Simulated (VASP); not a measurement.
# Vacuum and the quasiparticle gap of a sheet of ZrSe2, part 2 of 5

Wanted: the quasiparticle gap of a sheet of ZrSe2, and how far the repeats disturb it.

VASP 6.6.1, plane waves and PAW; the level of theory is named at each step.

So far. Step 2 (Relaxation): At PBE, with these data sets, the largest force is down to 0.0074 eV/Å. The lattice constant was typed and isn't relaxed: the sheet is stretched, by 5.8 N/m.

**3. Ground state**

This step: PBE; plane waves and PAW (Zr_sv_GW, Se_GW) (VASP 6.6.1).

The orbitals come from a self-consistent PBE run with a tight EDIFF and a narrow smearing. KPOINTS_OPT adds the bands along a path, which shows whether the mesh holds the band edges.

Contents of INCAR:

```
SYSTEM = ZrSe2
PREC = Accurate
ENCUT = 370
EDIFF = 1E-08
NELM = 100
ISMEAR = 0
SIGMA = 0.01
LREAL = .FALSE.
ALGO = Normal
GGA = PE
NBANDS = 18
LASPH = .TRUE.
LORBIT = 11
LWAVE = .TRUE.
LCHARG = .FALSE.
KPAR = 8
```

Contents of POSCAR:

```
ZrSe2
1.0
    4.3153998800      0.0000000000      0.0000000000
   -2.1576999400      3.7372459236      0.0000000000
    0.0000000000      0.0000000000     12.0000000000
Zr Se
1 2
Direct
    0.0000000000      0.0000000000      0.5000000000
    0.3333333333      0.6666666667      0.6090785233
    0.6666666667      0.3333333333      0.3909214767
```

Contents of KPOINTS:

```
Automatic mesh
0
Gamma
9 9 1
0 0 0
```

Contents of KPOINTS_OPT:

```
Line mode
12
Line-mode
Reciprocal
  0.00000000   0.00000000   0.00000000 GAMMA
  0.50000000   0.00000000   0.00000000 M

  0.50000000   0.00000000   0.00000000 M
  0.33333333   0.33333333   0.00000000 K

  0.33333333   0.33333333   0.00000000 K
  0.00000000   0.00000000   0.00000000 GAMMA

  0.00000000   0.00000000   0.00000000 GAMMA
  0.00000000   0.00000000   0.50000000 A

  0.00000000   0.00000000   0.50000000 A
  0.50000000   0.00000000   0.50000000 L

  0.50000000   0.00000000   0.50000000 L
  0.33333333   0.33333333   0.50000000 H

  0.33333333   0.33333333   0.50000000 H
  0.00000000   0.00000000   0.50000000 A

  0.50000000   0.00000000   0.50000000 L
  0.50000000   0.00000000   0.00000000 M

  0.33333333   0.33333333   0.00000000 K
  0.33333333   0.33333333   0.50000000 H
```

Potentials, in the order of the species: Zr_sv_GW and Se_GW (PBE family, release 64).

Command:

```
mpirun -np 8 vasp_std
```

Log:

```text
[banner, memory and clock lines left out]
running    8 mpi-ranks, on    1 nodes
 distrk:  each k-point on    1 cores,    8 groups
 distr:  one band on    1 cores,    1 groups

 POSCAR found type information on POSCAR ZrSe
 POSCAR found :  2 types and       3 ions
 [... a notice as in an earlier step ...]

 LDA part: xc-table for (Slater+PW92), standard interpolation
 POSCAR, INCAR and KPOINTS ok, starting setup
 FFT: planning ... GRIDC
 FFT: planning ... GRID_SOFT
 FFT: planning ... GRID
 WAVECAR not read
 entering main loop
       N       E                     dE             d eps       ncg     rms          rms(c)
DAV:   1     0.161290682713E+03    0.16129E+03   -0.91189E+03   520   0.799E+02
DAV:   2    -0.965689442674E+01   -0.17095E+03   -0.16810E+03   696   0.251E+02
DAV:   3    -0.246771860883E+02   -0.15020E+02   -0.14995E+02   610   0.748E+01
DAV:   4    -0.249574667709E+02   -0.28028E+00   -0.27992E+00   694   0.136E+01
DAV:   5    -0.249629712296E+02   -0.55045E-02   -0.54997E-02   640   0.143E+00    0.759E+00
DAV:   6    -0.205484278973E+02    0.44145E+01   -0.13480E+01   634   0.161E+01    0.276E+00
DAV:   7    -0.205337801218E+02    0.14648E-01   -0.12679E+00   550   0.553E+00    0.162E+00
DAV:   8    -0.205354130480E+02   -0.16329E-02   -0.26521E-01   628   0.289E+00    0.601E-01
DAV:   9    -0.205257845001E+02    0.96285E-02   -0.16293E-01   636   0.181E+00    0.289E-01
DAV:  10    -0.205217530538E+02    0.40314E-02   -0.22893E-02   596   0.778E-01    0.682E-02
DAV:  11    -0.205218132324E+02   -0.60179E-04   -0.13144E-03   542   0.232E-01    0.272E-02
DAV:  12    -0.205218281701E+02   -0.14938E-04   -0.16595E-04   624   0.763E-02    0.208E-02
DAV:  13    -0.205218944556E+02   -0.66286E-04   -0.25357E-04   598   0.572E-02    0.138E-02
DAV:  14    -0.205219833249E+02   -0.88869E-04   -0.82141E-05   580   0.412E-02    0.911E-03
DAV:  15    -0.205220504524E+02   -0.67128E-04   -0.42661E-05   576   0.284E-02    0.305E-03
DAV:  16    -0.205220600653E+02   -0.96129E-05   -0.43327E-06   640   0.996E-03    0.102E-03
DAV:  17    -0.205220619545E+02   -0.18892E-05   -0.55729E-07   592   0.400E-03    0.642E-04
DAV:  18    -0.205220622681E+02   -0.31354E-06   -0.69262E-08   616   0.146E-03    0.229E-04
DAV:  19    -0.205220623194E+02   -0.51317E-07   -0.20267E-08   502   0.737E-04    0.118E-04
DAV:  20    -0.205220623302E+02   -0.10832E-07   -0.62102E-09   432   0.511E-04    0.379E-05
DAV:  21    -0.205220623308E+02   -0.60459E-09   -0.53660E-10   306   0.183E-04
   1 F= -.20522062E+02 E0= -.20522062E+02  d E =-.702546E-48
 Start KPOINTS_OPT (optional k-point list driver)
k-point batch [1-12\108]
       N       E                     dE             ncg
DAV:   1    -0.224871581905E+04   -0.55688E+04      512
DAV:   2    -0.435386588182E+04   -0.21052E+04      594
DAV:   3    -0.456689428799E+04   -0.21303E+03      620
DAV:   4    -0.457315904967E+04   -0.62648E+01      638
DAV:   5    -0.457330009781E+04   -0.14105E+00      648
DAV:   6    -0.457330237122E+04   -0.22734E-02      662
DAV:   7    -0.457330245089E+04   -0.79676E-04      660
DAV:   8    -0.457330245383E+04   -0.29415E-05      662
DAV:   9    -0.457330245399E+04   -0.15553E-06      610
DAV:  10    -0.457330245400E+04   -0.71077E-08      518
[...]
k-point batch [97-108\108]
       N       E                     dE             ncg
DAV:   1    -0.249788901717E+04   -0.99257E+04      528
DAV:   2    -0.443025898377E+04   -0.19324E+04      618
DAV:   3    -0.460013672715E+04   -0.16988E+03      664
DAV:   4    -0.460442083669E+04   -0.42841E+01      612
DAV:   5    -0.460446943261E+04   -0.48596E-01      614
DAV:   6    -0.460447083522E+04   -0.14026E-02      654
DAV:   7    -0.460447089820E+04   -0.62983E-04      634
DAV:   8    -0.460447090166E+04   -0.34570E-05      582
DAV:   9    -0.460447090186E+04   -0.20644E-06      554
DAV:  10    -0.460447090188E+04   -0.14884E-07      558
DAV:  11    -0.460447090188E+04   -0.12551E-08      484
 writing wavefunctions
```

The job ended after 24 s (8 MPI ranks of Intel Xeon 6975P-C (Granite Rapids), shared host; peak memory 2.4 GiB; 3 min of CPU time).

Parts of OUTCAR (step 3):

```text
The static configuration has the point symmetry D_3d.

 Found     12 irreducible k-points:

   k-points           NKPTS =     12   k-points in BZ     NKDIM =     12   number of bands    NBANDS=     18

   ENCUT  =  370.0 eV  27.19 Ry    5.21 a.u.   6.77  6.77 18.82*2*pi/ulx,y,z

   NELECT =      24.0000    total number of electrons

 E-fermi :  -1.8087

 k-point     1 :       0.0000    0.0000    0.0000
  band No.  band energies     occupation
    ...
      8      -4.7511      2.00000
      9      -4.7396      2.00000
     10      -2.2309      2.00000
     11      -2.2179      2.00000
     12      -2.2179      2.00000
     13      -0.9253      0.00000
     14      -0.9253      0.00000
     15      -0.0190      0.00000
     16       2.4735      0.00000
     17       2.6179      0.00000
    ...

 k-point     2 :       0.1111   -0.0000    0.0000
  band No.  band energies     occupation
    ...
      8      -4.6834      2.00000
      9      -4.6792      2.00000
     10      -2.7761      2.00000
     11      -2.4729      2.00000
     12      -2.0952      2.00000
     13      -0.7601      0.00000
     14      -0.6553      0.00000
     15       0.1599      0.00000
     16       1.9206      0.00000
     17       2.4500      0.00000
    ...

  Total       -5.8571058     -5.8571058     -0.0347810     -0.0000000     -0.0000000      0.0000000
  in kB      -48.4886041    -48.4886041     -0.2879377     -0.0000000     -0.0000000      0.0000000
  external PRESSURE =     -32.4217153 kB  Pullay stress =       0.0000000 kB

  energy-cutoff  :      370.00
  volume of cell :      193.53
      direct lattice vectors                 reciprocal lattice vectors
     4.315399880  0.000000000  0.000000000     0.231728236  0.133788359  0.000000000
    -2.157699940  3.737245924  0.000000000     0.000000000  0.267576718  0.000000000
     0.000000000  0.000000000 12.000000000     0.000000000  0.000000000  0.083333333

 POSITION                                       TOTAL-FORCE (eV/Angst)
 -----------------------------------------------------------------------------------
      0.00000      0.00000      6.00000         0.000000      0.000000      0.000000
     -0.00000      2.49150      7.30894        -0.000000      0.000000      0.005378
      2.15770      1.24575      4.69106        -0.000000      0.000000     -0.005378
 -----------------------------------------------------------------------------------
    total drift:                               -0.000000     -0.000000     -0.000000

  FREE ENERGIE OF THE ION-ELECTRON SYSTEM (eV)
  ---------------------------------------------------
  free  energy   TOTEN  =       -20.5220623308 eV

  energy  without entropy=      -20.5220623308  energy(sigma->0) =      -20.52206233

 total charge
# of ion       s       p       d       f       tot
--------------------------------------------------
    1        2.397   5.745   0.943   0.010   9.095
    2        1.441   2.333   0.017   0.000   3.791
    3        1.441   2.333   0.017   0.000   3.791
--------------------------------------------------
tot          5.279  10.411   0.978   0.010  16.678

[... 3 parts as in an earlier step ...]

[... 7 further parts left out ...]
```

This step gave:

| Property | Result |
| --- | --- |
| free energy (TOTEN) | -20.52 eV |
| Fermi energy | -1.809 eV |
| least gap on mesh and path | 0.9666 eV |
| least direct gap on mesh and path | 1.288 eV |

The highest empty bands on the path are converged less tightly, to about 0.1 eV. The electronic bands at the labelled points (eV, zero at the valence-band top; v1 is the highest filled band, c1 the lowest empty one):

| point | v4 | v3 | v2 | v1 | c1 | c2 | c3 | c4 |
| --- | --- | --- | --- | --- | --- | --- | --- | --- |
| Γ | -2.85 | -0.34 | -0.33 | -0.33 | 0.97 | 0.97 | 1.87 | 4.37 |
| 0.45 of the way | -2.60 | -1.61 | -1.02 | -0.06 | 1.24 | 1.64 | 2.16 | 3.24 |
| M | -2.19 | -1.54 | -1.42 | -0.66 | 1.23 | 1.54 | 1.68 | 3.88 |
| 0.55 of the way | -2.30 | -1.74 | -1.23 | -0.83 | 1.23 | 1.81 | 1.87 | 3.75 |
| K | -2.84 | -1.24 | -1.24 | -1.21 | 1.12 | 2.02 | 2.02 | 3.63 |
| 0.45 of the way | -2.49 | -1.69 | -1.46 | -0.12 | 1.40 | 1.88 | 1.89 | 3.40 |
| Γ | -2.85 | -0.34 | -0.33 | -0.33 | 0.97 | 0.97 | 1.87 | 4.37 |
| 0.45 of the way | -2.85 | -0.34 | -0.33 | -0.33 | 0.97 | 0.97 | 1.87 | 4.43 |
| A | -2.85 | -0.34 | -0.33 | -0.33 | 0.97 | 0.97 | 1.87 | 4.51 |
| 0.45 of the way | -2.60 | -1.61 | -1.02 | -0.06 | 1.24 | 1.64 | 2.16 | 3.23 |
| L | -2.19 | -1.54 | -1.42 | -0.66 | 1.23 | 1.54 | 1.68 | 3.88 |
| 0.55 of the way | -2.30 | -1.74 | -1.23 | -0.83 | 1.23 | 1.81 | 1.87 | 3.75 |
| H | -2.84 | -1.24 | -1.24 | -1.21 | 1.12 | 2.02 | 2.02 | 3.63 |
| 0.55 of the way | -2.56 | -1.67 | -1.29 | -0.01 | 1.34 | 1.75 | 2.06 | 3.31 |
| A | -2.85 | -0.34 | -0.33 | -0.33 | 0.97 | 0.97 | 1.87 | 4.52 |
| jump to L | -2.19 | -1.54 | -1.42 | -0.66 | 1.23 | 1.54 | 1.68 | 3.88 |
| 0.45 of the way | -2.19 | -1.54 | -1.42 | -0.66 | 1.23 | 1.54 | 1.68 | 3.88 |
| M | -2.19 | -1.54 | -1.42 | -0.66 | 1.23 | 1.54 | 1.68 | 3.88 |
| jump to K | -2.84 | -1.24 | -1.24 | -1.21 | 1.12 | 2.02 | 2.02 | 3.63 |
| 0.45 of the way | -2.84 | -1.24 | -1.24 | -1.21 | 1.12 | 2.02 | 2.02 | 3.63 |
| H | -2.84 | -1.24 | -1.24 | -1.21 | 1.12 | 2.02 | 2.02 | 3.63 |

The electronic bands as a text plot (rows in eV, shown from -3.7 to 3.2 only):

```
    3.1 |                               +
    2.8 |
    2.5 |
    2.2 |  +++          +    ++       +++          +   ++
    1.9 |++   ++    +++++++++  +++++++   +    +++++++++  +++  +++
    1.6 |   ++++++++     ++ ++        +++++++++     ++++    ++
    1.3 |  ++++++++++   +++++++       +++++++++    ++++++   ++
    1.1 |+++         +++       +++++++         ++++      +++  +++
    0.8 |
    0.5 |
    0.2 |
   -0.1 |  ****            *****      ****            ****
   -0.4 |**    *          *     ******               *    **
   -0.7 | **    ****    **     *     *    *****    **    *  **
   -1.0 |  **       ** *     ***      **       ** *    ***
   -1.3 |   ***   *******   * *       * **   *******  * *     ***
   -1.5 |     ****   *  ******         * ****  **  *****    **
   -1.8 |    *    ***      *            *    **
   -2.1 |       ****                      *****             **
   -2.4 |    ****** *    ***            ****** *    **      **
   -2.7 |*******   *******  ****    ******    *** *** *****
   -3.0 |*****         *  ***************        **  *******  ***
   -3.3 |     **     *****               *     ******         ***
   -3.6 |       *****                     *****             **
         Γ       M    K         Γ  A        L    H        A|LM|KH
```

The cell has a gap of 0.967 eV on mesh and path; the in-plane stress times the cell height is -5.8 N/m (compression positive), so the typed lattice constant isn't this level's equilibrium. Spin-orbit coupling is left out, which can shift or reorder these edges.

**4. Empty bands, box 12 Å**

The next step needs empty bands that the ground-state run didn't converge, so the Hamiltonian is diagonalised exactly for NBANDS bands, in a single step. LOPTICS writes the k-derivatives of the orbitals (WAVEDER), which give the long-wavelength limit of the screening.

Contents of INCAR:

```
SYSTEM = ZrSe2
PREC = Accurate
ENCUT = 370
ISMEAR = 0
SIGMA = 0.01
LREAL = .FALSE.
GGA = PE
NBANDS = 376
LASPH = .TRUE.
ALGO = Exact
NELM = 1
LWAVE = .TRUE.
LCHARG = .FALSE.
LOPTICS = .TRUE.
NEDOS = 1000
CSHIFT = 0.1
```

POSCAR is that of step 3.

KPOINTS is that of step 3.

Command:

```
mpirun -np 8 vasp_std
```

Log:

```text
[banner, memory and clock lines left out]
running    8 mpi-ranks, on    1 nodes
 distrk:  each k-point on    8 cores,    1 groups
 distr:  one band on    1 cores,    8 groups

 POSCAR found type information on POSCAR ZrSe
 POSCAR found :  2 types and       3 ions
 [... a notice as in an earlier step ...]

 LDA part: xc-table for (Slater+PW92), standard interpolation
 found WAVECAR, reading the header
  number of bands has changed, file:    18 present:   376
  trying to continue reading WAVECAR, but it might fail
 POSCAR, INCAR and KPOINTS ok, starting setup
 FFT: planning ... GRIDC
 FFT: planning ... GRID_SOFT
 FFT: planning ... GRID
 reading WAVECAR
 random initialization beyond band           18
 the WAVECAR file was read successfully
 initial charge from wavefunction
 entering main loop
       N       E                     dE             d eps       ncg     rms          rms(c)
DIA:   1    -0.205220623336E+02   -0.20522E+02    0.00000E+00     0   0.000E+00
   1 F= -.20522062E+02 E0= -.20522062E+02  d E =-.166817E-23
 writing wavefunctions
 optical routines
 imaginary and real dielectric function
 recalculating local potential from charge density
 direction            1
 direction            2
 direction            3
```

The job ended after 1.7 min (8 MPI ranks; peak memory 4.6 GiB; 14 min of CPU time).

Parts of OUTCAR (step 4):

```text
The static configuration has the point symmetry D_3d.

 Found     12 irreducible k-points:

   k-points           NKPTS =     12   k-points in BZ     NKDIM =     12   number of bands    NBANDS=    376

   NELECT =      24.0000    total number of electrons

 E-fermi :  -1.8417

 k-point     2 :       0.1111   -0.0000    0.0000
  band No.  band energies     occupation
    ...
      8      -4.6834      2.00000
      9      -4.6792      2.00000
     10      -2.7761      2.00000
     11      -2.4729      2.00000
     12      -2.0951      2.00000
     13      -0.7601      0.00000
     14      -0.6553      0.00000
     15       0.1599      0.00000
     16       1.9206      0.00000
     17       2.4500      0.00000
    ...

  Total       -5.8571375     -5.8571375     -0.0347345      0.0000000     -0.0000000      0.0000000
  in kB      -48.4888663    -48.4888663     -0.2875528      0.0000000     -0.0000000      0.0000000
  external PRESSURE =     -32.4217618 kB  Pullay stress =       0.0000000 kB

 POSITION                                       TOTAL-FORCE (eV/Angst)
 -----------------------------------------------------------------------------------
      0.00000      0.00000      6.00000         0.000000      0.000000      0.000000
     -0.00000      2.49150      7.30894         0.000000      0.000000      0.005367
      2.15770      1.24575      4.69106        -0.000000      0.000000     -0.005367
 -----------------------------------------------------------------------------------
    total drift:                                0.000000     -0.000000     -0.000000

  FREE ENERGIE OF THE ION-ELECTRON SYSTEM (eV)
  ---------------------------------------------------
  free  energy   TOTEN  =       -20.5220623336 eV

  energy  without entropy=      -20.5220623336  energy(sigma->0) =      -20.52206233

 plasma frequency squared (from intraband transitions) (eV^2)
  --------------------------------------------------------------------------------------
       0.000       0.000       0.000
       0.000       0.000       0.000
       0.000       0.000       0.000

[... 13 parts as in an earlier step ...]
```

The gap is read on the k-mesh alone, so it is an upper bound where the band edges lie off the mesh.

This step gave:

| Quantity | Value |
| --- | --- |
| gap on the k-mesh | 0.9849 eV |
| least direct gap on the k-mesh | 1.288 eV |

WAVECAR now holds 376 bands for 24 electrons.

(Part 2 of 5 ends here.)

[Lines on the potential files, build, host, timing and source positions are cut from VASP's logs without a mark.]

[Logs are printed without paths, hosts, clocks, repeated set-up lines and the standing remarks that a program may print on its own settings, such as how far it seeks lower states.]

[Hosts, paths, dates, database ids (printed as entryN), source tags and the programs' standing remarks are cut or masked in the printed files.]

[Pressures printed for these runs are not shown converged in the cutoff: they can be off by several GPa and have the wrong sign.]

[In band tables of VASP the shares of atoms and orbitals are scaled to a sum of 1 inside the atoms' spheres.]
